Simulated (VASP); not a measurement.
# RbCo3Ag (Pm-3m) in VASP: optical spectrum with PBE+TS+U

Aim: the optical spectrum of RbCo3Ag with PBE+TS+U.

All numbers are computed with VASP 6.6.1; they aren't measurements. Logs are shortened: lines on timing, memory, paths and dates and some standing lists are left out, and cuts for length are marked.

**1. Starting point**

The structure is cubic, space group Pm-3m (No. 221). The conventional cell has a = 4.280 Å, b = 4.280 Å, c = 4.280 Å, α = 90.00°, β = 90.00°, γ = 90.00°. Rb (site symmetry m-3m) is surrounded by 12 Co at 3.03 Å. Around Co (site symmetry 4/mmm) lie 2 Ag at 2.14 Å. Ag (site symmetry m-3m) has 6 Co at 2.14 Å as nearest neighbours.

The cell was built by a generator and needn't be a form met in nature.

**2. Optical spectrum, PBE+TS+U, collinear spin, antiferromagnetic start**

The input, INCAR:

```
ALGO = Fast
CSHIFT = 0.1
EDIFF = 1E-7
ENCUT = 520
GGA = PE
ISIF = 2
ISMEAR = -1
ISPIN = 2
IVDW = 2
LASPH = True
LCHARG = False
LDAU = True
LDAUJ = 0 0.5 0.5
LDAUL = -1 2 2
LDAUPRINT = 1
LDAUTYPE = 2
LDAUU = 0 6.2 3.5
LMAXMIX = 4
LOPTICS = True
LORBIT = 11
LREAL = False
LWAVE = False
MAGMOM = 0 2 -2 2 0
NBANDS = 72
NEDOS = 1000
NELM = 150
NELMDL = -12
NUPDOWN = 3
PREC = Accurate
SIGMA = 0.2
```

The input, KPOINTS:

```
k-points
0
Gamma
  6 6 6
```

The input, POSCAR:

```
RbCo3Ag
1.0
    4.2799835900      0.0000000000      0.0000000000
    0.0000000000      4.2799835900      0.0000000000
    0.0000000000      0.0000000000      4.2799835900
Rb Co Ag
1 3 1
Cartesian
    0.0000000000      0.0000000000      0.0000000000
    2.1399917950      0.0000000000      2.1399917950
    2.1399917950      2.1399917950      0.0000000000
    0.0000000000      2.1399917950      2.1399917950
    2.1399917950      2.1399917950      2.1399917950
```

Potentials or basis: VASP PAW PBE potentials, release 64 (Rb_sv, Co, Ag).

On the command line:

```sh
$ cat potpaw_PBE.64/Rb_sv/POTCAR potpaw_PBE.64/Co/POTCAR potpaw_PBE.64/Ag/POTCAR > POTCAR
$ mpirun -np 1 vasp_std > vasp.out
```

OUTCAR:

```text
EDIFF = 1E-7
   ENCUT = 520
   GGA = PE
   ISIF = 2
   ISMEAR = -1
   ISPIN = 2
   IVDW = 2
   LASPH = True
   LORBIT = 11
   LREAL = False
   NELM = 150
   NELMDL = -12
   NUPDOWN = 3
   PREC = Accurate
  IVDW =   2

 ion  position               nearest neighbor table
   1  0.000  0.000  0.000-   2 3.03   3 3.03   4 3.03   2 3.03   4 3.03   3 3.03   4 3.03   4 3.03
                             2 3.03   3 3.03   2 3.03   3 3.03   5 3.71   5 3.71   5 3.71   5 3.71
   2  0.500  0.000  0.500-   5 2.14   5 2.14   4 3.03   1 3.03   1 3.03   3 3.03   3 3.03   4 3.03
                             3 3.03   3 3.03   1 3.03   4 3.03   1 3.03   4 3.03
   3  0.500  0.500  0.000-   5 2.14   5 2.14   4 3.03   1 3.03   2 3.03   4 3.03   2 3.03   1 3.03
                             2 3.03   2 3.03   1 3.03   4 3.03   4 3.03   1 3.03
   4  0.000  0.500  0.500-   5 2.14   5 2.14   3 3.03   1 3.03   1 3.03   3 3.03   1 3.03   2 3.03
                             1 3.03   2 3.03   3 3.03   2 3.03   3 3.03   2 3.03
   5  0.500  0.500  0.500-   2 2.14   3 2.14   4 2.14   3 2.14   2 2.14   4 2.14   1 3.71   1 3.71
                             1 3.71   1 3.71   1 3.71   1 3.71   1 3.71   1 3.71

  LATTYP: Found a simple cubic cell.
 ALAT       =     4.2799835900

  Lattice vectors:

 A1 = (   4.2799835900,   0.0000000000,   0.0000000000)
 A2 = (   0.0000000000,   4.2799835900,   0.0000000000)
 A3 = (   0.0000000000,   0.0000000000,   4.2799835900)

Analysis of symmetry for initial positions (statically):
=====================================================================
 Subroutine PRICEL returns:
 Original cell was already a primitive cell.

 Routine SETGRP: Setting up the symmetry group for a
 simple cubic supercell.

 Subroutine GETGRP returns: Found 48 space group operations
 (whereof 48 operations were pure point group operations)
 out of a pool of 48 trial point group operations.

The static configuration has the point symmetry O_h .

Analysis of symmetry for dynamics (positions and initial velocities):
=====================================================================
 Subroutine PRICEL returns:
 Original cell was already a primitive cell.

 Routine SETGRP: Setting up the symmetry group for a
 simple cubic supercell.

 Subroutine GETGRP returns: Found 48 space group operations
 (whereof 48 operations were pure point group operations)
 out of a pool of 48 trial point group operations.

The dynamic configuration has the point symmetry O_h .

Analysis of structural, dynamic, and magnetic symmetry:
=====================================================================
 Subroutine PRICEL returns:
 Original cell was already a primitive cell.

 Routine SETGRP: Setting up the symmetry group for a
 simple cubic supercell.

 Subroutine GETGRP returns: Found 16 space group operations
 (whereof 16 operations were pure point group operations)
 out of a pool of 48 trial point group operations.

The overall configuration has the point symmetry D_4h.

 Subroutine INISYM returns: Found 16 space group operations
 (whereof 16 operations are pure point group operations),
 and found     1 'primitive' translations

----------------------------------------------------------------------------------------

                                     Primitive cell

  volume of cell :      78.4019

  direct lattice vectors                    reciprocal lattice vectors
     4.279983590  0.000000000  0.000000000     0.233645756  0.000000000  0.000000000
[... 291 lines left out ...]
      3      -3.7464      1.00000
      4      -3.7464      1.00000
      5      -2.4004      1.00000
      6      -2.2689      1.00000
[... 1817 lines left out ...]
     34      15.8365      0.00000
     35      16.1795      0.00000

 [... further k-points ...]

 [bands above 35 left out]

------------------------ aborting loop because EDIFF is reached ----------------------------------------

  Hirshfeld charges:
            ion         q(e)
   ------------------------------
      1     Rb       0.11451411
      2     Co      -0.02032832
      3     Co      -0.08776431
      4     Co      -0.02032832
      5     Ag       0.01390683

  Tkatchenko/Scheffler method for vdW energy calculation

  Number of pair interactions contributing to vdW energy:   99914

  Edisp (eV):   -5.91194

  FORCE on cell =-STRESS in cart. coord.  units (eV):
  Direction    XX          YY          ZZ          XY          YZ          ZX
  --------------------------------------------------------------------------------------
  -------------------------------------------------------------------------------------
  Total      19.94653    19.94653    20.25464     0.00000     0.00000    -0.00000
  in kB     407.61632   407.61632   413.91272     0.00000     0.00000    -0.00000
  external pressure =      409.72 kB  Pullay stress =        0.00 kB

 VOLUME and BASIS-vectors are now :
 -----------------------------------------------------------------------------
  energy-cutoff  :      520.00
  volume of cell :       78.40
      direct lattice vectors                 reciprocal lattice vectors
     4.279983590  0.000000000  0.000000000     0.233645756  0.000000000  0.000000000
     0.000000000  4.279983590  0.000000000     0.000000000  0.233645756  0.000000000
     0.000000000  0.000000000  4.279983590     0.000000000  0.000000000  0.233645756

 POSITION                                       TOTAL-FORCE (eV/Angst)
 -----------------------------------------------------------------------------------
      0.00000      0.00000      0.00000         0.000000      0.000000      0.000000
      2.13999      0.00000      2.13999         0.000000      0.000000      0.000000
      2.13999      2.13999      0.00000         0.000000      0.000000      0.000000
      0.00000      2.13999      2.13999         0.000000      0.000000      0.000000
      2.13999      2.13999      2.13999         0.000000      0.000000      0.000000
 -----------------------------------------------------------------------------------
    total drift:                                0.000000     -0.000000     -0.000000

  FREE ENERGIE OF THE ION-ELECTRON SYSTEM (eV)
  ---------------------------------------------------
  free  energy   TOTEN  =       -10.3612144572 eV

  energy  without entropy=      -10.1455163290  energy(sigma->0) =      -10.25336539

 electrical conductivity sigma (Mega S m-1) (frequency dependency in vasprun.xml)
  --------------------------------------------------------------------------------------
       0.034       0.000       0.000
       0.000       0.034       0.000
       0.000      -0.000       0.052

  frequency dependent IMAGINARY DIELECTRIC FUNCTION (independent particle, no local field effects) density-density
     E(ev)      X         Y         Z        XY        YZ        ZX
  --------------------------------------------------------------------------------------------------------------
     0.00000     0.00000     0.00000     0.00000     0.00000     0.00000     0.00000
     0.73962    25.04683    25.04683    17.52170     0.00000    -0.00000     0.00000
     1.47924    13.31511    13.31511     6.98684     0.00000     0.00000     0.00000
     2.21886     8.42612     8.42612     5.77483     0.00000     0.00000    -0.00000
     2.95848     8.66393     8.66393     7.46658     0.00000    -0.00000    -0.00000
     3.69810     7.89240     7.89240     6.78901     0.00000     0.00000    -0.00000
[... 92 lines left out ...]
    72.48274     0.00032     0.00032     0.00031     0.00000     0.00000     0.00000
    73.22236     0.00031     0.00031     0.00030     0.00000     0.00000     0.00000

  frequency dependent      REAL DIELECTRIC FUNCTION (independent particle, no local field effects) density-density
     E(ev)        X           Y           Z          XY          YZ          ZX
  --------------------------------------------------------------------------------------------------------------
     0.00000    54.65472    54.65472    32.38580     0.00000    -0.00000     0.00000
     0.73962    11.95129    11.95129     9.77846     0.00000     0.00000    -0.00000
     1.47924     4.06754     4.06754     4.06769     0.00000     0.00000    -0.00000
     2.21886     3.48354     3.48354     6.18413     0.00000     0.00000    -0.00000
     2.95848     3.72069     3.72069     4.80713     0.00000    -0.00000    -0.00000
     3.69810     1.37944     1.37944     1.62367     0.00000    -0.00000    -0.00000
[... 92 lines left out ...]
    72.48274     0.89533     0.89533     0.89863    -0.00000     0.00000    -0.00000
    73.22236     0.89767     0.89767     0.90091    -0.00000     0.00000    -0.00000

  frequency dependent IMAGINARY DIELECTRIC FUNCTION (independent particle, no local field effects) current-current
     E(ev)      X         Y         Z        XY        YZ        ZX
  --------------------------------------------------------------------------------------------------------------
     0.00000   243.35566   243.35566   206.13966     0.00000     0.00000     0.00000
     0.73962    23.69167    23.69167    16.57163     0.00000     0.00000     0.00000
     1.47924    12.86760    12.86760     6.63541     0.00000    -0.00000    -0.00000
     2.21886     8.54562     8.54562     6.65256     0.00000    -0.00000    -0.00000
     2.95848     9.03505     9.03505     7.91904     0.00000     0.00000    -0.00000
     3.69810     7.85726     7.85726     6.64592     0.00000     0.00000    -0.00000
[... 92 lines left out ...]
    72.48274     0.00003     0.00003     0.00003    -0.00000     0.00000     0.00000
    73.22236     0.00003     0.00003     0.00003    -0.00000     0.00000     0.00000

  frequency dependent      REAL DIELECTRIC FUNCTION (independent particle, no local field effects) current-current
     E(ev)        X           Y           Z          XY          YZ          ZX
  --------------------------------------------------------------------------------------------------------------
     0.00000     2.24957     2.24957    -0.94381    -0.00000    -0.00000     0.00000
     0.73962     2.34815     2.34815    -1.00848    -0.00000    -0.00000    -0.00000
     1.47924     2.54101     2.54101     3.53580    -0.00000    -0.00000    -0.00000
     2.21886     3.24803     3.24803     5.74021    -0.00000    -0.00000    -0.00000
     2.95848     3.07966     3.07966     3.98422    -0.00000    -0.00000    -0.00000
     3.69810     0.90580     0.90580     1.04627    -0.00000    -0.00000    -0.00000
[... 92 lines left out ...]
    72.48274     0.89559     0.89559     0.89854     0.00000     0.00000     0.00000
    73.22236     0.89793     0.89793     0.90083     0.00000     0.00000     0.00000

 total charge

# of ion       s       p       d       tot
------------------------------------------
    1        1.983   5.299   0.122   7.404
    2        0.519   0.346   7.562   8.427
    3        0.550   0.313   7.622   8.486
    4        0.519   0.346   7.562   8.427
    5        0.802   0.769   9.407  10.978
--------------------------------------------------
tot          4.373   7.074  32.275  43.721

 magnetization (x)

# of ion       s       p       d       tot
------------------------------------------
    1        0.003   0.033   0.020   0.057
    2        0.088   0.063   1.971   2.122
    3       -0.014   0.012  -1.796  -1.798
    4        0.088   0.063   1.971   2.122
    5        0.006   0.113   0.018   0.138
--------------------------------------------------
tot          0.172   0.284   2.184   2.640
```

Wall time 12 min (1 thread of Intel Xeon 6975P-C (Granite Rapids), shared host); peak memory 0.76 GiB.

What came out:

```yaml
Free_energy: -10.3612 eV
Pressure: 41.0 GPa
Net_moment: 3.00 μB per cell
Site_moments: Rb +0.06; Co +2.12, -1.80; Ag +0.14 μB
Valence_electrons_inside_the_program's_atomic_spheres: Rb 7.40; Co 8.43, 8.49; Ag 10.98
Hirshfeld_charges: Rb +0.11; Co -0.02, -0.09; Ag +0.01 e
Dispersion_energy_per_atom: -1.182 eV
```

Dielectric function (mean over the directions given):
| energy (eV) | real part | imaginary part |
| --- | --- | --- |
| 0.30 | 35.45 | 21.92 |
| 0.96 | 6.69 | 17.64 |
| 1.63 | 3.86 | 10.05 |
| 2.29 | 4.49 | 7.47 |
| 2.96 | 4.08 | 8.26 |
| 3.62 | 1.64 | 7.70 |
| 4.36 | 0.39 | 5.99 |
| 5.03 | 0.13 | 4.61 |
| 5.70 | 0.21 | 3.80 |
| 6.36 | 0.38 | 2.98 |
| 7.03 | 0.68 | 2.75 |
| 7.69 | 0.68 | 2.59 |
| 8.43 | 0.71 | 2.27 |
| 9.10 | 0.82 | 2.15 |
| 9.76 | 0.84 | 2.08 |
| 10.43 | 0.86 | 1.92 |
| 11.09 | 0.91 | 1.96 |
| 11.76 | 0.81 | 1.93 |
| 12.50 | 0.70 | 1.87 |
| 13.17 | 0.61 | 1.70 |
| 13.83 | 0.64 | 1.61 |
| 14.50 | 0.53 | 1.44 |
| 15.16 | 0.71 | 1.29 |
| 15.83 | 0.75 | 1.35 |
| 16.57 | 0.75 | 1.29 |
| 17.23 | 0.76 | 1.29 |
| 17.90 | 0.82 | 1.29 |
| 18.56 | 0.86 | 1.40 |
| 19.23 | 0.67 | 1.56 |
| 19.97 | 0.36 | 1.48 |

Eigenvalues of the final occupation matrices:
```tsv
site	spin	trace	eigenvalues
site 2 d	1	4.78	0.94 0.95 0.96 0.96 0.97
site 2 d	2	2.81	0.01 0.05 0.86 0.94 0.95
site 3 d	1	2.93	0.07 0.07 0.89 0.93 0.96
site 3 d	2	4.73	0.92 0.95 0.95 0.95 0.97
site 4 d	1	4.78	0.94 0.95 0.96 0.96 0.97
site 4 d	2	2.81	0.01 0.05 0.86 0.94 0.95
site 5 d	1	4.74	0.93 0.93 0.96 0.96 0.96
site 5 d	2	4.72	0.93 0.93 0.95 0.96 0.96
```

Caveat: the pressure on the cell as given is tens of GPa; spectra need much finer meshes, so this one isn't converged; independent-particle spectra lack excitons; the total moment is fixed, so each spin has its own Fermi level; the U is typed as a test and isn't derived for this compound. The state reached can hang on the start; a lower one may exist.

**3. The reference run**

An earlier run on the cell as given: functional PBE; potentials or basis VASP PAW PBE potentials, release 64 (Rb_sv, Co, Ag); cutoff 520 eV; k mesh 6 × 6 × 6; occupations fermi-dirac, width 0.05 eV; collinear spin, ferromagnetic start; starting moments [0.0, 2.0, 2.0, 2.0, 0.0] μB.

- Pressure: 45.0 GPa
- Band gap on the k mesh: none (metal or under the smearing width)
- Net moment: 4.49 μB per cell
- Site moments: Rb -0.04; Co +1.49; Ag +0.14 μB
- Valence electrons inside the program's atomic spheres: Rb 7.40; Co 8.29; Ag 10.81
